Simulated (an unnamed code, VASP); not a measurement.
# Cross-check of C (zigzag C chain) between VASP and the unnamed code, part 2 of 2

Wanted: the spread between two codes on one cell, functional and k mesh. The cell is taken from a series of runs on this material, whose earlier steps may have relaxed, scaled, displaced or heated it; both programs get it as it stands.

VASP 6.6.1 and the unnamed code.

So far: The structure; VASP: single point, PBE, pair 1.

**3. The unnamed code: single point, PBE, pair 1**

Level of this step: the unnamed code beside VASP: Kohn-Sham DFT, plane waves, PBE (unnamed code).

The unnamed code runs on its default PAW (the set named soft_2) files.

The same cell, functional, mesh and smearing now go to the unnamed code, which takes its cutoff from its data sets.

File input.yaml:

```yaml
crystal:
  lattice:
    - [9.0, 0.0, 0.0]
    - [0.0, 7.5, 0.0]
    - [0.0, 0.0, 3.0781807811]
  atoms:
    - { symbol: C, position: [0.5, 0.5, 0.0], spin: 0.3 }
    - { symbol: C, position: [0.5, 0.5, 0.5], spin: 0.3 }
magnetization:
  spin_polarized: true
kpoints:
  mp_grid: { grid: [1, 1, 26] }
scf:
  occupations: { method: fermi_dirac, width: 0.05 }
hamiltonian:
  xc: pbe
output:
  transmission:
    e_range: [-2, 2]
    de: 0.035
    kmesh: [1, 1]
    reduced_basis: true
    leads: [[0, 0]]
  stress: true
```

Started as:

```sh
$ dft run input.yaml --threads 4 --pin off --max-ram 8192MiB --backend cpu --events-out ev --progress --plain --runs-dir out
```

Numbers of over 12 decimals in the logs are rounded to 6 here.

What it wrote:

```text
Engine: dft, aarch64-unknown-linux-gnu
Pseudopotentials: kind: paw
Pseudopotential: C, paw, valence charge 4, recommended cutoff 420 eV (normal), C.paw
Functional definition: PBE
  parameter kappa = 0.804
  parameter beta = 0.066725
  exchange = pbe_x(kappa = kappa, mu = beta*pi^2/3)
  correlation = pbe_c(beta = beta)
Crystal: 2 atoms, lattice volume = 207.777 Å³
Basis set: ecut = 420 eV, 4049 PW (Γ)
Bands: 9, of which v1, the nominal top of the filled ones, is band 4 counted from 1 (3 counted from 0)
Symmetry: 16 space group operations
Space group: Pmmm (ITA 47), of the structure as read, at distance tolerance 5.9e-5 Å
Magnetic group: BNS 47.249 (UNI 347), of the structure as read, at distance tolerance 5.9e-5 Å
k-points: 14 of 26
Non-local potential: C, projectors of the file, l = 0: 2, l = 1: 2, l = 2: 1
PAW form: soft (Blöchl's): semilocal exchange-correlation on the pseudo side does not see the compensation charge
PAW one-centre angular grid: C, 110 points (default); XC on 64 Gauss nodes
Initial density: superposition of atomic densities (neutral atoms: chi_scale 0, normalization atom)
Starting moments: Σ|m| = 0.6 μB on 2 of 2 sites
Initial wavefunctions: pseudopotential atomic-orbital guess
Functional: x = pbe(κ = 0.804, μ = 0.219515), c = pbe(β = 0.066725)
SCF iter   1: F=—  HF=-496.864409 eV  |F-HF|=—  |Δ(HF+E_count)|=         —  Δρ=1.19e-2 (↑8.15e-3 ↓1.19e-2)  dr2=5.49e-1  dr2_m=4.26e-2  M=0.150 μB ∫|m|=0.151 μB  β_m=0.30  ethr=3.10e-3  ⟨swp⟩=5.6  Hψ=1702  notcnv=0
preconditioner: auto → none  [insulator: Δε(μ)=0.417 eV  Ē_g=10.256 eV  σ=0.050 eV  W_gap=0.97  n_scr=10 (ndim 8)  ℏωp=6.4 eV  f_vac=0.722  D(μ)=0.11/eV (n_scr^D=0)  ε∞_Penn≈1.4]
SCF iter   2: F=—  HF=-496.752005 eV  |F-HF|=—  |Δ(HF+E_count)|=   1.12e-1  Δρ=7.66e-3 (↑5.60e-3 ↓7.66e-3)  dr2=1.86e-1  dr2_m=2.25e-2  M=0.144 μB ∫|m|=0.144 μB  β_m=0.30  ethr=3.10e-3  ⟨swp⟩=2.6  Hψ=618  notcnv=0  defer=1
SCF iter   3: F=—  HF=-496.713187 eV  |F-HF|=—  |Δ(HF+E_count)|=   3.88e-2  Δρ=3.30e-3 (↑3.30e-3 ↓2.53e-3)  dr2=9.93e-3  dr2_m=1.19e-2  M=0.135 μB ∫|m|=0.135 μB  β_m=0.30  ethr=2.32e-3  ⟨swp⟩=2.6  Hψ=467  notcnv=0  defer=2
SCF iter   4: F=—  HF=-496.717735 eV  |F-HF|=—  |Δ(HF+E_count)|=   4.55e-3  Δρ=2.00e-3 (↑1.71e-3 ↓2.00e-3)  dr2=5.90e-4  dr2_m=6.46e-3  M=0.125 μB ∫|m|=0.125 μB  β_m=0.30  ethr=1.24e-4  ⟨swp⟩=2.1  Hψ=576  notcnv=0  defer=20
SCF iter   5: F=—  HF=-496.720465 eV  |F-HF|=—  |Δ(HF+E_count)|=   2.73e-3  Δρ=1.41e-3 (↑1.41e-3 ↓1.40e-3)  dr2=1.28e-5  dr2_m=3.76e-3  M=0.115 μB ∫|m|=0.115 μB  β_m=0.30  ethr=7.38e-6  ⟨swp⟩=2.1  Hψ=344  notcnv=0  defer=20
SCF iter   6: F=—  HF=-496.722165 eV  |F-HF|=—  |Δ(HF+E_count)|=   1.70e-3  Δρ=1.10e-3 (↑1.09e-3 ↓1.10e-3)  dr2=4.00e-7  dr2_m=2.27e-3  M=0.105 μB ∫|m|=0.105 μB  β_m=0.30  ethr=1.60e-7  ⟨swp⟩=2.0  Hψ=354  notcnv=0  defer=20
SCF iter   7: F=—  HF=-496.723193 eV  |F-HF|=—  |Δ(HF+E_count)|=   1.03e-3  Δρ=8.67e-4 (↑8.67e-4 ↓8.67e-4)  dr2=5.90e-9  dr2_m=1.43e-3  M=0.095 μB ∫|m|=0.096 μB  β_m=0.30  ethr=1.25e-9  ⟨swp⟩=10.1  Hψ=1605  notcnv=0
Mixer restart at iter 7: flushing history
spin-set hold released at iteration 7 (site moments contracting): the magnetisation degrees of freedom join the quasi-Newton model from the next iteration; the mixer history was flushed
SCF iter   8: F=—  HF=-496.723848 eV  |F-HF|=—  |Δ(HF+E_count)|=   6.56e-4  Δρ=7.03e-4 (↑7.03e-4 ↓7.02e-4)  dr2=6.98e-9  dr2_m=9.41e-4  M=0.087 μB ∫|m|=0.087 μB  β_m=0.51  ethr=7.38e-11  ⟨swp⟩=7.1  Hψ=1461  notcnv=0
SCF iter   9: F=—  HF=-496.725178 eV  |F-HF|=—  |Δ(HF+E_count)|=   1.33e-3  Δρ=2.70e-4 (↑2.70e-4 ↓2.70e-4)  dr2=3.07e-10  dr2_m=1.39e-4  M=0.049 μB ∫|m|=0.050 μB  β_m=0.82  ethr=7.38e-11  ⟨swp⟩=9.1  Hψ=1608  notcnv=0
SCF iter  10: F=—  HF=-496.725571 eV  |F-HF|=—  |Δ(HF+E_count)|=   3.93e-4  Δρ=3.93e-5 (↑3.93e-5 ↓3.92e-5)  dr2=4.28e-9  dr2_m=2.93e-6  M=0.006 μB ∫|m|=0.007 μB  β_m=0.91  ethr=3.83e-12  ⟨swp⟩=9.4  Hψ=1677  notcnv=0
SCF iter  11: F=—  HF=-496.725579 eV  |F-HF|=—  |Δ(HF+E_count)|=   8.19e-6  Δρ=6.36e-6 (↑6.36e-6 ↓5.53e-6)  dr2=2.63e-9  dr2_m=6.72e-8  M=-0.001 μB ∫|m|=0.001 μB  β_m=0.96  ethr=3.83e-12  ⟨swp⟩=7.1  Hψ=1429  notcnv=0
SCF iter  12: F=—  HF=-496.725579 eV  |F-HF|=—  |Δ(HF+E_count)|=   1.41e-7  Δρ=6.50e-7 (↑6.50e-7 ↓4.47e-7)  dr2=2.10e-9  dr2_m=2.35e-10  M=0.000 μB ∫|m|=0.000 μB  β_m=0.79  ethr=3.83e-12  ⟨swp⟩=4.1  Hψ=743  notcnv=0
SCF iter  13: F=—  HF=-496.725579 eV  |F-HF|=—  |Δ(HF+E_count)|=  5.96e-10  Δρ=3.31e-7 (↑3.31e-7 ↓3.25e-7)  dr2=4.49e-13  dr2_m=2.05e-10  M=0.000 μB ∫|m|=0.000 μB  β_m=0.88  ethr=3.83e-12  ⟨swp⟩=3.0  Hψ=569  notcnv=0
SCF iter  14: F=-496.725579 eV  HF=-496.725579 eV  |F-HF|=7.84e-12  |Δ(HF+E_count)|=  7.33e-10  Δρ=6.19e-8 (↑6.19e-8 ↓6.08e-8)  dr2=1.63e-14  dr2_m=7.16e-12  M=0.000 μB ∫|m|=0.000 μB  ethr=1.00e-12  ⟨swp⟩=2.9  Hψ=536  notcnv=0
SCF 1 converged in 14 iterations: F = -496.725579 eV  dr2 = 1.63e-14
  greatest PAW one-centre occupation: 0.589 electrons in one spin orbital (limit 2), on the C atom at site 1 (counted from 0), in its partial waves of l = 0
WARN: the starting moments were not kept: the SCF closed with an absolute magnetisation of 1.3e-5 μB, where they sum to 0.6 μB in size (2 sites). That is at most 0.1 of that sum. Measured as dr2_m measures the in/out step, that magnetisation stands 4.4e-11 eV from none, at or under the dr2_threshold of 1.0e-7 eV: it is no larger than a step whose dr2_m would equal this threshold. The system may hold no moment; this S [...]
transmission: 8 of 48 steps passed
transmission: 12 of 48 steps passed
[...]
transmission: 48 of 48 steps passed
SCF converged after 14 iterations
Magnetization: 0.0000 μB (4.0000 up, 4.0000 down)
Absolute magnetization: 0.0000 μB (∫|ρ↑−ρ↓|, with the PAW one-centre terms)
Spin contamination: 0.0000 ħ² per cell (⟨S²⟩ above its minimum at these occupations)
Per-site moments (μB) at R_I (Å): [(2.7250056476315584e-6, 0.634875), (2.7250056476315584e-6, 0.634875)]
Free energy (F): -496.725579 eV
Harris-Foulkes:  -496.725579 eV  (|F-HF|=7.84e-12)
Internal energy: -496.714901 eV  (E = F + TS)
E sigma→0 (E₀):  -496.720240 eV
Entropy (-TS):   -0.010678 eV (-5.339 meV/atom)
Fermi energy:    -4.821672 eV
--- Per-component energies (eV) ---
  E_band       = -92.413647
  E_kinetic    = 157.392482
  E_local      = -814.396956  (includes V_loc(G=0)·N_el)
  E_nonlocal   = 49.976711
  E_hartree    = 316.315299
  E_xc         = -86.792268
  E_vxc        = -106.671912  (∫ρ·V_xc dr)
  E_paw        = -196.837648  (= ΣΔE_a)
  E_vpaw       = -11.344583  (= ΣTr[D̂ρ^β])
  E_aug_tail   = 0.000013  (compensation charges beyond the density's cutoff)
  E_ewald      = 77.627465
  E_smearing   = -0.010678  (= −TS)
  E_closure    = 0.000000  (closes the sum)
  Σ components = -496.725579   (vs F -496.725579, Δ=0.00e0)
--- Stress (GPa, compression-positive) ---
        0.002415      -0.000000       0.000000
        0.000000       0.023642       0.000000
        0.000000       0.000000     -23.097161
  P = ⅓ Tr σ = -7.6904 GPa (-76.904 kbar)
--- Band table (eV; the first three rows and the last of 28) ---
  k-point 0 ↑: bands = ["-18.9737", "-11.9317", "-8.2522", "-8.2511", "-3.4041", "0.0193", "1.4552", "1.4558", "1.9239"]
  k-point 1 ↑: bands = ["-18.9584", "-11.9910", "-8.2313", "-8.2302", "-3.3213", "0.0418", "1.3755", "1.3758", "1.9470"]
  k-point 2 ↑: bands = ["-18.9126", "-12.1622", "-8.1685", "-8.1674", "-3.0800", "0.1092", "1.1444", "1.1448", "2.0163"]
  k-point 13 ↓: bands = ["-16.4860", "-16.4860", "-4.8221", "-4.8221", "-4.8212", "-4.8212", "3.3091", "3.3091", "5.2774"]
--- Transmission ---
  basis      : 595 plane waves across, 4 finite elements along
  points     : 1, standing for a mesh of 1 x 1
  filling    : by the input's occupations and mesh, since the crystals that have channels conduct as metals do. If one of these is a semiconductor, that mesh has misplaced its level
  energies   : 115 from -2.000000 to 1.990000 eV about the Fermi level, 0.035000 eV apart; the leads are filled to 0.000000 eV, and channels, transmission and decay are at -0.005000 eV
  crystal 0  : C2, at the sites [0, 0], period 3.0782 Å: whole cells are its period
    offset         : up to 0.0000 Å between an atom of the period and one for which it stands
    filled         : 1.0 meV over the level at which it is neutral
    channels       : 2.000000e0 up, 2.000000e0 down
    conductance    : 2.2957e14 S/m² at 300 K; may be off by some 0.0 % by where its bands' edges are placed, 0.0 % from the distance to neutral
```

Run time: 13 s. Hardware: 4 threads of Arm Neoverse V2, shared host.

**4. Side by side**

Known differences besides the potentials themselves: the cutoff is 420 eV in the unnamed code and 600 eV in VASP. Total energies have different zeros and are not compared.

Compared:

```
      quantity  unnamed  VASP  difference
pressure (GPa)   -7.69  -7.70       +0.01
```

**5. The unnamed code: single point, PBE, pair 2**

With cell and atoms fixed, the geometry can't cause a difference; cores, projectors, grids and the points listed under the comparison can. The cell compared in this pair holds 225.09 Å³, against 207.78 Å³ for the pair before.

The cell is taken from a series of runs on this material, whose earlier steps may have relaxed, scaled, displaced or heated it; both programs get it as it stands.

Edit input.yaml of step 3 so:

```diff
@@ -4,3 +4,3 @@
     - [0.0, 7.5, 0.0]
-    - [0.0, 0.0, 3.0781807811]
+    - [0.0, 0.0, 3.3346958462]
   atoms:
@@ -11,3 +11,3 @@
 kpoints:
-  mp_grid: { grid: [1, 1, 26] }
+  mp_grid: { grid: [1, 1, 24] }
 scf:
```

What it wrote:

```text
[...]
Crystal: 2 atoms, lattice volume = 225.092 Å³
Basis set: ecut = 420 eV, 4429 PW (Γ)
Bands: 9, of which v1, the nominal top of the filled ones, is band 4 counted from 1 (3 counted from 0)
Symmetry: 16 space group operations
[...]
k-points: 13 of 24
[...]
Starting moments: Σ|m| = 0.6 μB on 2 of 2 sites
[...]
--- Transmission ---
  basis      : 595 plane waves across, 5 finite elements along
  points     : 1, standing for a mesh of 1 x 1
[...]
crystal 0  : C2, at the sites [0, 0], period 3.3347 Å: whole cells are its period
[...]
filled         : 0.4 meV over the level at which it is neutral
    channels       : 3.000000e0 up, 3.000000e0 down
[...]
[key lines of the parts left out:]
SCF converged after 12 iterations
Magnetization: 0.1223 μB (4.0611 up, 3.9389 down)
Free energy (F): -494.311367 eV
Fermi energy:    -5.340530 eV
P = ⅓ Tr σ = -5.8810 GPa (-58.810 kbar)
```

Run time: 17 s. Hardware: 4 threads of Arm Neoverse V2, shared host.

**6. VASP: single point, PBE, pair 2**

The same cell, functional, mesh and smearing now go to VASP, with its own data sets.

File INCAR:

```
SYSTEM = C
PREC = Accurate
ENCUT = 600
EDIFF = 1E-06
NELM = 200
ISMEAR = -1
SIGMA = 0.05
LREAL = .FALSE.
ALGO = Normal
GGA = PE
NBANDS = 12
ISPIN = 2
MAGMOM = 0.03 0.03
LORBIT = 11
LWAVE = .FALSE.
LCHARG = .FALSE.
ISIF = 2
LASPH = .TRUE.
GGA_COMPAT = .FALSE.
```

File POSCAR:

```
C
1.0
    9.0000000000      0.0000000000      0.0000000000
    0.0000000000      7.5000000000      0.0000000000
    0.0000000000      0.0000000000      3.3346958462
C
2
Direct
    0.5000000000      0.5000000000      0.0000000000
    0.5000000000      0.5000000000      0.5000000000
```

File KPOINTS:

```
Automatic mesh
0
Gamma
1 1 24
0 0 0
```

Potentials, in the order of the species: C (PBE family, release 64).

Started as:

```sh
$ mpirun -np 1 vasp_std
```

What it wrote:

```text
[... set-up lines as in an earlier step ...]
 entering main loop
       N       E                     dE             d eps       ncg     rms          rms(c)
DAV:   1     0.447278594144E+02    0.44728E+02   -0.23218E+03   624   0.438E+02
DAV:   2    -0.412257811049E+01   -0.48850E+02   -0.44968E+02   944   0.852E+01
DAV:   3    -0.108665699990E+02   -0.67440E+01   -0.65104E+01   968   0.375E+01
DAV:   4    -0.109724097145E+02   -0.10584E+00   -0.10538E+00   824   0.540E+00
[...]
DAV:  19    -0.108996409930E+02   -0.47926E-05   -0.14750E-06   748   0.638E-03    0.115E-03
DAV:  20    -0.108996432894E+02   -0.22964E-05   -0.80448E-07   688   0.439E-03    0.306E-04
DAV:  21    -0.108996438825E+02   -0.59311E-06   -0.21064E-07   672   0.276E-03
   1 F= -.10899644E+02 E0= -.10892779E+02  d E =-.137293E-01  mag=     0.1301
```

Hardware: 1 MPI rank of AMD EPYC 9R45 (Zen 5), shared host.

OUTCAR, selected parts (step 6):

```text
  Total       -0.0158347      0.0160450    -24.8448254      0.0000000     -0.0000000      0.0000000
  in kB       -0.1127092      0.1142064   -176.8424528      0.0000000     -0.0000000      0.0000000
  external PRESSURE =     -58.9469852 kB  Pullay stress =       0.0000000 kB

 POSITION                                       TOTAL-FORCE (eV/Angst)
 -----------------------------------------------------------------------------------
      4.50000      3.75000      0.00000         0.000000      0.000000      0.000000
      4.50000      3.75000      1.66735         0.000000      0.000000     -0.000000
 -----------------------------------------------------------------------------------
    total drift:                                0.000000      0.000000      0.000000

  FREE ENERGIE OF THE ION-ELECTRON SYSTEM (eV)
  ---------------------------------------------------
  free  energy   TOTEN  =       -10.8996438825 eV

  energy  without entropy=      -10.8859145618  energy(sigma->0) =      -10.89277922

 magnetization (x)
# of ion       s       p       d       tot
------------------------------------------
    1        0.015   0.022   0.000   0.037
    2        0.015   0.022   0.000   0.037
--------------------------------------------------
tot          0.030   0.044   0.000   0.074

[... 3 further parts left out ...]
[key lines of the parts left out:]
E-fermi :  -5.5217
```

**7. Side by side**

What differs besides the data sets and the points named for the pairs above, as far as they apply: VASP starts from the moments at which the unnamed code ended. Total energies have different zeros and are not compared.

Both answers:

```
         quantity  unnamed  VASP  difference
   pressure (GPa)   -5.88  -5.89       +0.01
total moment (μB)    0.12   0.13       -0.01
```

**8. Outcome**

```yaml
difference_in_pressure_single_point_pbe_pair_1: 0.0057 GPa
difference_in_total_moment_single_point_pbe_pair_2: -0.0078 μB
```

What this shows: The difference in pressure is 0.0057 GPa (single point, PBE, pair 1), within the 1 GPa picked in this series as the mark of a large difference. Such differences can come from data sets, numerical settings and the points named under the comparisons, not from the functional's error against experiment.

[Lines on the potential files, build, host, timing and source positions are cut from VASP's logs without a mark.]

[Logs are printed without paths, hosts, clocks, repeated set-up lines and the standing remarks that a program may print on its own settings, such as how far it seeks lower states.]

[Hosts, paths, dates, database ids (printed as entryN), source tags and the programs' standing remarks are cut or masked in the printed files.]

[VASP runs that did not converge can be left out without a line of their own.]
